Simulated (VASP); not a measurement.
Computed with PBEsol GGA, VASP's PBE PAW potentials (set 64) (plane waves; VASP). For the first row: Numerical set-up: 400 eV cut-off, 9×9×9 Γ-centred mesh, tetrahedra with Blöchl corrections, potentials Ga_d Ag.

| system | energy (eV/atom) |
|---|---|
| Ga₃Ag (space group Fm-3m) | -3.2800 |
| Ga (alpha) | -3.3489 |
| Ag (fcc) | -3.3087 |

The references are the elements' solids at the same level; no temperature or zero-point terms are added.

Task: What is the formation energy per atom of Ga$_{3}$Ag?

Result: The references average (3×(-3.3489) + 1×(-3.3087))/4 = -3.3388 eV, so the formation energy is -3.2800 − (-3.3388) = 0.059 eV/atom.
